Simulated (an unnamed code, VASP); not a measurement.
# Cross-check of In7As7H16 (InAs wire along [100], 14 atoms a period, H-terminated) between VASP and the unnamed code, part 3 of 3

Wanted: the spread between two codes on one cell, functional and k mesh. Of the first pair: The structure shown is the start of the unnamed-code relaxation below; VASP solves that cell, so the two are compared at the walk's first step.

VASP 6.6.1 and the unnamed code.

So far. Step 4 (Comparison): The forces differ by 39 meV/Å r.m.s., which is 40.6 % of the r.m.s. force of 0.097 eV/Å (both taken over all components). Step 5 (unnamed code: relaxation, PBE): This is the run of step 2 again, met here at its other cell.

**7. Differences**

What differs besides the data sets and the points named for the pairs above, as far as they apply: the data sets hold 212 valence electrons in the unnamed code (on its default PAW (the set named soft_2) files) and 142 in VASP; the cutoff is 420 eV in the unnamed code and 500 eV in VASP. Total energies have different zeros and are not compared.

Compared:

```tsv
quantity	unnamed code	VASP	difference
pressure (GPa)	0.03	0.04	-0.01
gap on the k mesh (eV)	2.574	2.574	0.000
```

Forces on 7 of the 30 atoms, those with the largest forces and the largest differences (eV/Å; atoms numbered as in POSCAR):

```tsv
atom	unnamed code x, y, z	VASP x, y, z
H8	-0.013, -0.004, -0.013	-0.057, -0.046, -0.065
H15	-0.001, 0.013, 0.003	-0.040, 0.065, 0.055
H16	0.001, 0.003, -0.007	0.049, 0.050, -0.055
H22	0.008, 0.002, 0.015	0.058, -0.037, 0.064
As25	0.001, -0.011, 0.002	-0.014, -0.117, -0.025
As29	0.001, -0.016, -0.004	-0.009, -0.124, 0.007
As30	-0.018, 0.004, 0.007	-0.127, 0.006, -0.003
```

The forces differ by 34 meV/Å r.m.s., where the r.m.s. force is 0.007 eV/Å in the unnamed code and 0.038 eV/Å in VASP: the atoms lie near their places of rest in the unnamed code, so a percentage would say little (all taken over all components). A gap on the mesh is an upper bound, since the band edges may lie between its points.

**8. The unnamed code: relaxation, PBE**

The two programs are compared at the cell with which this relaxation starts, whose forces are those of its first step. The cell compared in this pair holds 1747.02 Å³, against 1678.51 Å³ for the pair before.

The structure compared here is the start of the unnamed-code relaxation; VASP solves that cell, so the two are compared at the walk's first step.

Input file input.yaml:

```yaml
crystal:
  lattice:
    - [16.46, 0.0, 0.0]
    - [0.0, 16.46, 0.0]
    - [0.0, 0.0, 6.4482071414]
  atoms:
    - { symbol: In, position: [0.258786242, 0.665887139, 0.922683695] }
    - { symbol: In, position: [0.450864336, 0.45846873, 0.005599332] }
    - { symbol: In, position: [0.644894958, 0.65222836, 0.052495147] }
    - { symbol: H, position: [0.321015943, 0.319057771, 0.129677603] }
    - { symbol: H, position: [0.418443022, 0.785797528, 0.168389291] }
    - { symbol: H, position: [0.177826535, 0.625840667, 0.061716477] }
    - { symbol: H, position: [0.706198419, 0.721001757, 0.186599544] }
    - { symbol: As, position: [0.37204609, 0.368168482, 0.285538491] }
    - { symbol: As, position: [0.3588014, 0.721899983, 0.247208621] }
    - { symbol: As, position: [0.550665828, 0.548383318, 0.255542549] }
    - { symbol: H, position: [0.200315861, 0.508114141, 0.365582004] }
    - { symbol: H, position: [0.544037264, 0.224260953, 0.305555245] }
    - { symbol: H, position: [0.718679214, 0.400218602, 0.354101008] }
    - { symbol: H, position: [0.313823508, 0.77778198, 0.398761573] }
    - { symbol: In, position: [0.25780147, 0.444624307, 0.525629425] }
    - { symbol: In, position: [0.466125411, 0.254412778, 0.473965721] }
    - { symbol: In, position: [0.447786003, 0.62734078, 0.504981836] }
    - { symbol: In, position: [0.642158666, 0.449486675, 0.493995852] }
    - { symbol: H, position: [0.603894199, 0.772570207, 0.613086448] }
    - { symbol: H, position: [0.785338154, 0.601691594, 0.663357612] }
    - { symbol: H, position: [0.224197753, 0.371883174, 0.704467138] }
    - { symbol: H, position: [0.405106748, 0.193574049, 0.631507321] }
    - { symbol: As, position: [0.353354914, 0.547099791, 0.761892222] }
    - { symbol: As, position: [0.538353806, 0.368314718, 0.732862121] }
    - { symbol: As, position: [0.548593019, 0.721001347, 0.75178178] }
    - { symbol: As, position: [0.719197177, 0.552765768, 0.773473555] }
    - { symbol: H, position: [0.259867164, 0.747105572, 0.746479955] }
    - { symbol: H, position: [0.502727691, 0.791816224, 0.849904733] }
    - { symbol: H, position: [0.597126977, 0.322960159, 0.877487167] }
    - { symbol: H, position: [0.776761006, 0.50134814, 0.905676534] }
kpoints:
  mp_grid: { grid: [1, 1, 10] }
  band_path: { path: ["Γ", Z], npoints: 90 }
scf:
  occupations: { method: fermi_dirac, width: 0.05 }
hamiltonian:
  xc: pbe
relax:
  max_steps: 40
  f_tol: 0.02
output:
  stress: true
```

Launch:

```sh
$ dft run input.yaml --threads 4 --pin off --max-ram 16384MiB --backend cpu --events-out ev --progress --plain --runs-dir out
```

Numbers of over 12 decimals in the logs are rounded to 6 here.

The program printed:

```text
[...]
Crystal: 30 atoms, lattice volume = 1747.023 Å³
Basis set: ecut = 420 eV, 34229 PW (Γ), exchange–correlation on 240×240×90 points (8 copies of the dense FFT grid, shifted against one another)
Bands: 136, of which v1, the nominal top of the filled ones, is band 106 counted from 1 (105 counted from 0)
Symmetry: 1 space group operations
[...]
k-points: 6 of 10 (time reversal used)
[...]
- { symbol: In, position: [0.447919, 0.626482, 0.504819] }
    - { symbol: In, position: [0.641091, 0.450232, 0.495117] }
[...]
- { symbol: As, position: [0.354775, 0.546680, 0.761778] }
    - { symbol: As, position: [0.537497, 0.369552, 0.732119] }
    - { symbol: As, position: [0.547906, 0.719413, 0.751836] }
    - { symbol: As, position: [0.717036, 0.552696, 0.773487] }
    - { symbol: H, position: [0.262752, 0.747494, 0.753970] }
    - { symbol: H, position: [0.501055, 0.789992, 0.846038] }
    - { symbol: H, position: [0.597429, 0.323412, 0.869116] }
    - { symbol: H, position: [0.774354, 0.500253, 0.901052] }
[key lines of the parts left out:]
P = ⅓ Tr σ = -0.0371 GPa (-0.371 kbar)
```

The job ended after 12 min (4 threads of Arm Neoverse V1, shared host; peak memory 12 GiB).

**9. VASP: single point, PBE, start cell, pair 3**

The same cell, functional, mesh and smearing now go to VASP, with its own data sets.

Input file INCAR:

```
SYSTEM = In7As7H16
PREC = Accurate
ENCUT = 400
EDIFF = 1E-06
NELM = 120
ISMEAR = -1
SIGMA = 0.05
LREAL = .FALSE.
ALGO = Normal
GGA = PE
NBANDS = 92
LORBIT = 11
LWAVE = .FALSE.
LCHARG = .FALSE.
ISIF = 2
LASPH = .TRUE.
GGA_COMPAT = .FALSE.
EFERMI = MIDGAP
KPAR = 4
```

Input file POSCAR:

```
In7As7H16
1.0
   16.4600000000      0.0000000000      0.0000000000
    0.0000000000     16.4600000000      0.0000000000
    0.0000000000      0.0000000000      6.4482071414
In H As
7 16 7
Direct
    0.2587862697      0.6658871203      0.9226837584
    0.4508643378      0.4584687120      0.0055993859
    0.6448949575      0.6522283718      0.0524952119
    0.2578014581      0.4446243013      0.5256293611
    0.4661253949      0.2544127582      0.4739656982
    0.4477860267      0.6273407655      0.5049817614
    0.6421586877      0.4494866950      0.4939959170
    0.3210159174      0.3190577764      0.1296775959
    0.4184430134      0.7857975091      0.1683892865
    0.1778265492      0.6258406440      0.0617165347
    0.7061984204      0.7210017618      0.1865996196
    0.2003158566      0.5081141555      0.3655819282
    0.5440372418      0.2242609356      0.3055553205
    0.7186792224      0.4002185905      0.3541010625
    0.3138235115      0.7777819563      0.3987615385
    0.6038942284      0.7725702309      0.6130863841
    0.7853381531      0.6016916160      0.6633575669
    0.2241977521      0.3718831713      0.7044671333
    0.4051067436      0.1935740583      0.6315073183
    0.2598671932      0.7471055893      0.7464798966
    0.5027277035      0.7918162211      0.8499047689
    0.5971269745      0.3229601458      0.8774871644
    0.7767609964      0.5013481166      0.9056765504
    0.3720461118      0.3681684690      0.2855384388
    0.3588013973      0.7219000000      0.2472085597
    0.5506658566      0.5483832928      0.2555425041
    0.3533549210      0.5470998177      0.7618922426
    0.5383538275      0.3683147023      0.7328621579
    0.5485930134      0.7210013366      0.7517818354
    0.7191972053      0.5527657959      0.7734736014
```

Input file KPOINTS:

```
Automatic mesh
0
Gamma
1 1 10
0 0 0
```

Potentials, in the order of the species: In_d, H and As (PBE family, release 64).

Launch:

```sh
$ mpirun -np 4 vasp_std
```

The program printed:

```text
[... set-up lines as in an earlier step ...]
 entering main loop
       N       E                     dE             d eps       ncg     rms          rms(c)
DAV:   1     0.948752333163E+03    0.94875E+03   -0.47076E+04  1376   0.971E+02
DAV:   2     0.352457119814E+01   -0.94523E+03   -0.92664E+03  1320   0.273E+02
DAV:   3    -0.101696194674E+03   -0.10522E+03   -0.10463E+03  1312   0.124E+02
DAV:   4    -0.106740249193E+03   -0.50441E+01   -0.50315E+01  1336   0.311E+01
[...]
DAV:  26    -0.101372575200E+03   -0.51984E-05   -0.20852E-07   856   0.123E-03    0.122E-03
DAV:  27    -0.101372576650E+03   -0.14502E-05   -0.11999E-07   848   0.876E-04    0.126E-03
DAV:  28    -0.101372576797E+03   -0.14678E-06   -0.19869E-08   860   0.589E-04
   1 F= -.10137258E+03 E0= -.10137258E+03  d E =-.482601E-10
```

From OUTCAR (step 9):

```text
  Total       -2.7350309     -2.7677957     -5.0378343     -0.0317589      0.3164832      0.2196356
  in kB       -2.5082694     -2.5383177     -4.6201473     -0.0291257      0.2902436      0.2014256
  external PRESSURE =      -3.2222448 kB  Pullay stress =       0.0000000 kB

 POSITION                                       TOTAL-FORCE (eV/Angst)
 -----------------------------------------------------------------------------------
      4.25962     10.96050      5.94966        -0.031666      0.063157     -0.015096
      7.42123      7.54639      0.03611        -0.011483     -0.023767      0.015306
     10.61497     10.73568      0.33850         0.018881      0.007894     -0.057240
      4.24341      7.31852      3.38937        -0.064957     -0.015802      0.020600
      7.67242      4.18763      3.05623         0.033991     -0.071963     -0.000888
      7.37056     10.32603      3.25623        -0.016608     -0.003274     -0.010910
     10.56993      7.39855      3.18539         0.028720     -0.005539      0.011136
      5.28392      5.25169      0.83619         0.047699      0.039179      0.115788
      6.88757     12.93423      1.08581         0.034658      0.038221      0.023149
      2.92702     10.30134      0.39796         0.085034      0.041429     -0.062081
     11.62403     11.86769      1.20323        -0.051674     -0.047876     -0.065189
      3.29720      8.36356      2.35735         0.071903     -0.070355      0.092262
      8.95485      3.69133      1.97028        -0.098810      0.047366      0.113492
     11.82946      6.58760      2.28332        -0.058397      0.041537      0.069905
[...]
-----------------------------------------------------------------------------------
    total drift:                                0.003827      0.000872     -0.000436

  FREE ENERGIE OF THE ION-ELECTRON SYSTEM (eV)
  ---------------------------------------------------
  free  energy   TOTEN  =      -101.3725767967 eV

  energy  without entropy=     -101.3725767966  energy(sigma->0) =     -101.37257680

[... 1 part as in an earlier step ...]

[... 2 further parts left out ...]
[key lines of the parts left out:]
E-fermi :  -2.2354
```

**10. Comparison**

What differs besides the data sets and the points named for the pairs above, as far as they apply: the data sets hold 212 valence electrons in the unnamed code (on its default PAW (the set named soft_2) files) and 142 in VASP. Total energies have different zeros and are not compared.

Forces on 10 of the 30 atoms, those with the largest forces and the largest differences (eV/Å; atoms numbered as in POSCAR):

```tsv
atom	unnamed code x, y, z	VASP x, y, z
H8	0.092, 0.081, 0.167	0.048, 0.039, 0.116
H15	0.082, -0.085, -0.157	0.041, -0.033, -0.104
H16	-0.086, -0.066, 0.135	-0.036, -0.018, 0.087
H18	0.053, 0.103, -0.130	0.057, 0.104, -0.131
H20	0.004, -0.107, 0.120	0.007, -0.108, 0.121
H22	-0.085, 0.073, -0.141	-0.034, 0.033, -0.092
As24	-0.054, -0.019, -0.154	-0.013, 0.021, -0.100
As25	-0.071, 0.034, 0.111	-0.089, -0.075, 0.085
As29	0.078, 0.038, -0.018	0.070, -0.074, -0.008
As30	0.048, -0.019, 0.043	-0.065, -0.018, 0.033
```

The forces differ by 35 meV/Å r.m.s., which is 61.1 % of the r.m.s. force of 0.057 eV/Å (both taken over all components).

**11. Summary of results**

```json
{
 "r.m.s. force difference (single point, PBE, start cell, pair 1)": "39 meV/Å",
 "r.m.s. force difference (single point, PBE, relaxed atoms in a fixed cell, pair 2)": "34 meV/Å",
 "r.m.s. force difference (single point, PBE, start cell, pair 3)": "35 meV/Å"
}
```

In words: The r.m.s. force difference is 39 meV/Å (single point, PBE, start cell, pair 1), beyond the 12 meV/Å picked in this series as the mark of a large difference. The data sets hold unlike numbers of valence electrons (212 in the unnamed code and 142 in VASP), so part of the differences may come from the potentials. What causes the difference of the single point, PBE, start cell, pair 1 pair stays open here. What causes the difference of the single point, PBE, relaxed atoms in a fixed cell, pair 2 pair stays open here. What causes the difference of the single point, PBE, start cell, pair 3 pair stays open here. VASP runs on this material, other cells and data sets included, that failed, so that no pair exists: single point, PBE (timeout). How closely two codes agree says nothing of how well the functional describes the real material.

[Lines on the potential files, build, host, timing and source positions are cut from VASP's logs without a mark.]

[Logs are printed without paths, hosts, clocks, repeated set-up lines and the standing remarks that a program may print on its own settings, such as how far it seeks lower states.]

[Hosts, paths, dates, database ids (printed as entryN), source tags and the programs' standing remarks are cut or masked in the printed files.]

[VASP runs that did not converge can be left out without a line of their own.]
